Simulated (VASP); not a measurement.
# GaF: relaxation of cell and atoms with vdW-DF-cx

The system is GaF.

```
CELL_PARAMETERS angstrom
0.00000 2.57696 2.57696
2.57696 0.00000 2.57696
2.57696 2.57696 0.00000
ATOMIC_POSITIONS crystal
Ga 0.25000 0.25000 0.25000
F 0.00000 0.00000 0.00000
```

The cell was built by a generator and needn't be a form met in nature.

```yaml
Program: VASP 6.6.1
Task: relaxation of cell and atoms
Functional: vdW-DF-cx
Potentials_or_basis: VASP PAW PBE potentials, release 64 (Ga_d, F)
Cutoff: 600 eV
k_mesh: 9 × 9 × 9
Occupations: fermi-dirac, width 0.05 eV
Spin: no spin polarisation
Further_INCAR_settings: ALGO = Normal; EDIFF = 1e-06; IBRION = 2; EDIFFG = -0.01; NSW = 60; ISIF = 3
```

- Relaxed volume: 21.76 Å³/atom
- Relaxed cell: a = 3.948 Å, b = 3.948 Å, c = 3.948 Å, α = 60.00°, β = 60.00°, γ = 60.00°
- Space group after relaxing (to 0.05 Å): F-43m (No. 216)
- Energy gained by relaxing: 142.0 meV/atom
- Ionic steps: 13
- Pressure after relaxing: 0.1 GPa
- Band gap on the k mesh: 2.21 eV, indirect (least direct gap 2.22 eV)

Step by step:
| step | energy change (eV) | largest force (eV/Å) | pressure (GPa) | volume (Å³) |
| --- | --- | --- | --- | --- |
| 1 | 0.0000 | 0.0000 | 11.81 | 34.23 |
| 2 | -0.2652 | 0.0000 | 2.26 | 40.86 |
| 3 | -0.2805 | 0.0000 | -0.89 | 44.96 |
| 4 | -0.2841 | 0.0000 | -0.10 | 43.69 |
| 5 | -0.2840 | 0.0000 | 0.16 | 43.49 |
| 6 | -0.2840 | 0.0000 | 0.13 | 43.49 |
| 7 | -0.2841 | 0.0000 | 0.07 | 43.50 |
| 8 | -0.2841 | 0.0000 | 0.10 | 43.50 |
| 9 | -0.2841 | 0.0000 | 0.11 | 43.50 |
| 10 | -0.2841 | 0.0000 | 0.12 | 43.50 |
| 11 | -0.2841 | 0.0000 | 0.12 | 43.50 |
| 12 | -0.2841 | 0.0000 | 0.08 | 43.51 |
| 13 | -0.2841 | 0.0000 | 0.07 | 43.52 |

Final structure:
```cif
data_structure
_symmetry_space_group_name_H-M 'P 1'
_symmetry_Int_Tables_number 1
_cell_length_a 3.9481
_cell_length_b 3.9481
_cell_length_c 3.9481
_cell_angle_alpha 60.000
_cell_angle_beta 60.000
_cell_angle_gamma 60.000
_cell_volume 43.52
loop_
_atom_site_label
_atom_site_type_symbol
_atom_site_fract_x
_atom_site_fract_y
_atom_site_fract_z
_atom_site_occupancy
Ga1 Ga 0.25000 0.25000 0.25000 1
F1 F 0.00000 0.00000 0.00000 1
```

Levels at points of the mesh, in eV from the valence-band top:
```tsv
k point	band 7	band 8	band 9	band 10	band 11	band 12	band 13	band 14
(0.00, 0.00, 0.00)	-4.15	-3.60	-3.60	-3.60	6.56	6.56	6.56	10.30
```

Run time: 7.9 min on 1 thread of Intel(R) Xeon(R) Platinum 8259CL CPU @ 2.50GHz (Skylake/Cascade Lake), on a shared host, peak memory 0.36 GiB.

Caveat: the volume moved by over 15 % at a fixed basis, so the end points are rough; the PAW data sets were made with another functional, which shifts forces and pressure a little; an odd mesh through Γ misses points on the zone boundary, where band edges often lie.
